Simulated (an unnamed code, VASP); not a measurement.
# Cross-check of SiC between VASP and the unnamed code, part 2 of 3

One calculation is typed for both programs; each brings its own data sets. How far apart do they land? The cell is generated by rule, not measured, and may not be a known phase. The cell is taken from a series of runs on this material, whose earlier steps may have relaxed, scaled, displaced or heated it; both programs get it as it stands.

VASP 6.6.1 and the unnamed code.

So far: Starting point; VASP: zone-centre phonons, LDA.

## (2) VASP: zone-centre phonons, LDA (continued)

Level of this step: LDA; plane waves and PAW (Si, C); invented cell (VASP).

Parts of OUTCAR (step 2):

```text
ion  position               nearest neighbor table
   1  0.416  0.038  0.899-  14 1.94  14 1.94   2 2.70   2 2.70
   2  0.438  0.589  0.007-   3 2.51   3 2.67   1 2.70   1 2.70
   3  0.920  0.641  0.109-   2 2.51   4 2.53   2 2.67   4 2.76
   4  0.561  0.724  0.214-   3 2.53   5 2.53   3 2.76   5 2.76
   5  0.645  0.366  0.319-   6 2.51   4 2.53   6 2.67   4 2.76
   6  0.697  0.847  0.421-   5 2.51   5 2.67   7 2.70   7 2.70
   7  0.248  0.870  0.529-   8 1.94   8 1.94   6 2.70   6 2.70
   8  0.778  0.900  0.596-   9 1.51   9 1.51   7 1.94   7 1.94
   9  0.795  0.417  0.634-   8 1.51   8 1.51  10 1.55  10 1.55
  10  0.314  0.435  0.675-  11 1.54  11 1.54   9 1.55   9 1.55
  11  0.332  0.954  0.714-  10 1.54  12 1.54  10 1.54  12 1.54
  12  0.850  0.972  0.754-  11 1.54  11 1.54  13 1.55  13 1.55
  13  0.869  0.490  0.795-  14 1.51  14 1.51  12 1.55  12 1.55
  14  0.386  0.507  0.833-  13 1.51  13 1.51   1 1.94   1 1.94

  LATTYP: Found a base centered monoclinic cell.
 ALAT       =     3.5656088367
 B/A-ratio  =     0.9997598555
 C/A-ratio  =     6.2086789354
 COS(beta)  =    -0.0734630811

 Subroutine GETGRP returns: Found  2 space group operations
 (whereof  1 operations were pure point group operations)

The static configuration has the point symmetry C_1 .
 The point group associated with its full space group is C_2 .

 Found     42 irreducible k-points:

   k-points           NKPTS =     42   k-points in BZ     NKDIM =     42   number of bands    NBANDS=     42

   dimension x,y,z NGX =    20 NGY =   20 NGZ =  180
   dimension x,y,z NGXF=    40 NGYF=   40 NGZF=  360

   ENCUT  =  600.0 eV  44.10 Ry    6.64 a.u.   5.03  5.03 44.21*2*pi/ulx,y,z

   NELECT =      56.0000    total number of electrons

 k-points in reciprocal lattice and weights: Automatic mesh
   0.00000000  0.00000000  0.00000000       0.008
   0.12500000  0.00000000  0.00000000       0.031
   0.25000000  0.00000000  0.00000000       0.031
   0.37500000 -0.00000000  0.00000000       0.031
   0.50000000  0.00000000  0.00000000       0.016
   0.12500000  0.12500000  0.00000000       0.016
   0.25000000  0.12500000  0.00000000       0.031
   0.37500000  0.12500000  0.00000000       0.031
   0.50000000  0.12500000  0.00000000       0.031
[...]
-0.37500000  0.37500000  0.50000000       0.016
   0.50000000  0.50000000  0.50000000       0.008

 average (electrostatic) potential at core
       1 -81.1112       2 -81.2468       3 -81.1935       4 -81.2896       5 -81.1935
       6 -81.2468       7 -81.1112       8 -49.4782       9 -50.1103      10 -50.1025
      11 -50.0596      12 -50.1025      13 -50.1103      14 -49.4782

 Eigenvectors and eigenvalues of the dynamical matrix
 ----------------------------------------------------

   1 f  =   37.898504 THz   238.123326 2PiTHz 1264.158033 cm-1   156.735550 meV
             X         Y         Z           dx          dy          dz
      1.394744  0.441920 19.827031    -0.000606   -0.000557   -0.008577
      1.102243  1.481636 -0.014308    -0.000009   -0.000069   -0.000399
      2.352331  1.649746  2.149971     0.000029    0.000030    0.000285
      1.490477  1.901862  4.517310    -0.000029   -0.000029   -0.000107
      1.742593  1.040008  6.884648     0.000030    0.000029    0.000285
      1.910703  2.290096  9.048927    -0.000069   -0.000009   -0.000399
      0.823742  2.391579 11.513523    -0.000557   -0.000606   -0.008577
      2.183283  2.489194 12.896571     0.009209    0.009466    0.136486
      2.243823  1.289153 13.808469    -0.003885   -0.004343   -0.065271
      1.049253  1.355091 14.798345    -0.031068   -0.030883   -0.434318
      1.107190  2.673346 15.582766     0.053372    0.053372    0.752899
      2.425444  2.731283 16.367186    -0.030883   -0.031068   -0.434318
      2.491383  1.536713 17.357063    -0.004343   -0.003885   -0.065271
      1.291342  1.597253 18.268960     0.009466    0.009209    0.136486

   2 f  =   36.878049 THz   231.711616 2PiTHz 1230.119306 cm-1   152.515287 meV
             X         Y         Z           dx          dy          dz
      1.394744  0.441920 19.827031    -0.009904   -0.001874    0.000856
      1.102243  1.481636 -0.014308    -0.001007    0.000043   -0.000084
      2.352331  1.649746  2.149971     0.000267    0.000060    0.000180
      1.490477  1.901862  4.517310    -0.000020    0.000020   -0.000000
      1.742593  1.040008  6.884648    -0.000060   -0.000267   -0.000180
      1.910703  2.290096  9.048927    -0.000043    0.001007    0.000084
      0.823742  2.391579 11.513523     0.001874    0.009904   -0.000856
      2.183283  2.489194 12.896571     0.001592   -0.280394    0.018438
      2.243823  1.289153 13.808469    -0.023302    0.416696   -0.025754
      1.049253  1.355091 14.798345     0.112707   -0.369583    0.016795
      1.107190  2.673346 15.582766    -0.310670    0.310670   -0.000000
      2.425444  2.731283 16.367186     0.369583   -0.112707   -0.016795
      2.491383  1.536713 17.357063    -0.416696    0.023302    0.025754
      1.291342  1.597253 18.268960     0.280394   -0.001592   -0.018438

   3 f  =   36.875458 THz   231.695334 2PiTHz 1230.032866 cm-1   152.504570 meV
             X         Y         Z           dx          dy          dz
      1.394744  0.441920 19.827031     0.009940   -0.001937   -0.000355
      1.102243  1.481636 -0.014308     0.001011    0.000049    0.000026
      2.352331  1.649746  2.149971    -0.000260    0.000013   -0.000108
      1.490477  1.901862  4.517310     0.000035    0.000035   -0.000119
      1.742593  1.040008  6.884648     0.000013   -0.000260   -0.000108
      1.910703  2.290096  9.048927     0.000049    0.001011    0.000026
      0.823742  2.391579 11.513523    -0.001937    0.009940   -0.000355
      2.183283  2.489194 12.896571    -0.000425   -0.280821    0.016705
      2.243823  1.289153 13.808469     0.021388    0.417059   -0.026606
      1.049253  1.355091 14.798345    -0.110618   -0.368849    0.032672
      1.107190  2.673346 15.582766     0.308756    0.308756   -0.044030
      2.425444  2.731283 16.367186    -0.368849   -0.110618    0.032672
      2.491383  1.536713 17.357063     0.417059    0.021388   -0.026606
      1.291342  1.597253 18.268960    -0.280821   -0.000425    0.016705

   4 f  =   36.522938 THz   229.480385 2PiTHz 1218.274067 cm-1   151.046665 meV
             X         Y         Z           dx          dy          dz
      1.394744  0.441920 19.827031     0.000770    0.000207    0.008353
      1.102243  1.481636 -0.014308     0.000145   -0.000007   -0.001367
      2.352331  1.649746  2.149971    -0.000175    0.000296    0.000874
      1.490477  1.901862  4.517310    -0.000185    0.000185   -0.000000
      1.742593  1.040008  6.884648    -0.000296    0.000175   -0.000874
      1.910703  2.290096  9.048927     0.000007   -0.000145    0.001367
      0.823742  2.391579 11.513523    -0.000207   -0.000770   -0.008353
      2.183283  2.489194 12.896571    -0.012658   -0.012667   -0.155505
      2.243823  1.289153 13.808469     0.035903    0.033636    0.466609
      1.049253  1.355091 14.798345    -0.038650   -0.032692   -0.502697
      1.107190  2.673346 15.582766     0.003573   -0.003573   -0.000000
      2.425444  2.731283 16.367186     0.032692    0.038650    0.502697
      2.491383  1.536713 17.357063    -0.033636   -0.035903   -0.466609
      1.291342  1.597253 18.268960     0.012667    0.012658    0.155505

   5 f  =   34.474378 THz   216.608903 2PiTHz 1149.941460 cm-1   142.574506 meV
             X         Y         Z           dx          dy          dz
      1.394744  0.441920 19.827031    -0.011040    0.004280   -0.000710
      1.102243  1.481636 -0.014308    -0.001075   -0.000230   -0.000054
      2.352331  1.649746  2.149971     0.000265   -0.000020    0.000233
      1.490477  1.901862  4.517310    -0.000037    0.000037   -0.000000
      1.742593  1.040008  6.884648     0.000020   -0.000265   -0.000233
      1.910703  2.290096  9.048927     0.000230    0.001075    0.000054
      0.823742  2.391579 11.513523    -0.004280    0.011040    0.000710
      2.183283  2.489194 12.896571    -0.006535   -0.346801    0.017239
      2.243823  1.289153 13.808469     0.082119    0.337232   -0.028545
      1.049253  1.355091 14.798345    -0.203932    0.249426    0.007725
      1.107190  2.673346 15.582766     0.392559   -0.392559    0.000000
      2.425444  2.731283 16.367186    -0.249426    0.203932   -0.007725
      2.491383  1.536713 17.357063    -0.337232   -0.082119    0.028545
      1.291342  1.597253 18.268960     0.346801    0.006535   -0.017239

   6 f  =   34.472246 THz   216.595512 2PiTHz 1149.870369 cm-1   142.565692 meV
             X         Y         Z           dx          dy          dz
      1.394744  0.441920 19.827031     0.011025    0.004361    0.000344
      1.102243  1.481636 -0.014308     0.001078   -0.000234   -0.000135
      2.352331  1.649746  2.149971    -0.000314   -0.000060   -0.000019
      1.490477  1.901862  4.517310     0.000057    0.000057   -0.000173
      1.742593  1.040008  6.884648    -0.000060   -0.000314   -0.000019
      1.910703  2.290096  9.048927    -0.000234    0.001078   -0.000135
      0.823742  2.391579 11.513523     0.004361    0.011025    0.000344
      2.183283  2.489194 12.896571     0.009614   -0.343149    0.049838
      2.243823  1.289153 13.808469    -0.087059    0.332962   -0.065976
      1.049253  1.355091 14.798345     0.204286    0.248202   -0.013416
      1.107190  2.673346 15.582766    -0.389217   -0.389217    0.058784
      2.425444  2.731283 16.367186     0.248202    0.204286   -0.013416
      2.491383  1.536713 17.357063     0.332962   -0.087059   -0.065976
      1.291342  1.597253 18.268960    -0.343149    0.009614    0.049838

   7 f  =   34.355397 THz   215.861323 2PiTHz 1145.972677 cm-1   142.082440 meV
             X         Y         Z           dx          dy          dz
      1.394744  0.441920 19.827031    -0.000671   -0.000770   -0.020338
      1.102243  1.481636 -0.014308    -0.000039    0.000167    0.001026
      2.352331  1.649746  2.149971     0.000457    0.000013   -0.000154
      1.490477  1.901862  4.517310     0.000059    0.000059    0.000333
      1.742593  1.040008  6.884648     0.000013    0.000457   -0.000154
      1.910703  2.290096  9.048927     0.000167   -0.000039    0.001026
      0.823742  2.391579 11.513523    -0.000770   -0.000671   -0.020338
      2.183283  2.489194 12.896571    -0.023517   -0.049527   -0.306672
      2.243823  1.289153 13.808469     0.039634    0.066039    0.584982
      1.049253  1.355091 14.798345    -0.002715    0.009655   -0.227925
      1.107190  2.673346 15.582766    -0.038332   -0.038332   -0.041818
      2.425444  2.731283 16.367186     0.009655   -0.002715   -0.227925
    [... 595 further lines ...]
      2.491383  1.536713 17.357063     0.014638    0.020379   -0.025724
      1.291342  1.597253 18.268960     0.013451    0.022357   -0.026183

 ELASTIC MODULI CONTR FROM IONIC RELAXATION (kBar)
 Direction    XX          YY          ZZ          XY          YZ          ZX
 --------------------------------------------------------------------------------
 XX        -919.5272    344.0021   -525.6373     -7.9396    -92.9642   -186.7291
 YY         344.0021   -919.5272   -525.6373    -12.4891   -161.1177   -116.2270
 ZZ        -525.6373   -525.6373  -2067.6205     -0.8037    -22.1429    -33.4262
 XY          -7.9396    -12.4891     -0.8037    -24.1981    -78.3075    -83.7190
 YZ         -92.9642   -161.1177    -22.1429    -78.3075  -1158.3708     50.7599
 ZX        -186.7291   -116.2270    -33.4262    -83.7190     50.7599  -1366.4468
 --------------------------------------------------------------------------------
```

[end of part 2 of 3]

[Lines on the potential files, build, host, timing and source positions are cut from VASP's logs without a mark.]

[Logs are printed without paths, hosts, clocks, repeated set-up lines and the standing remarks that a program may print on its own settings, such as how far it seeks lower states.]

[Hosts, paths, dates, database ids (printed as entryN), source tags and the programs' standing remarks are cut or masked in the printed files.]

[VASP runs that did not converge can be left out without a line of their own.]
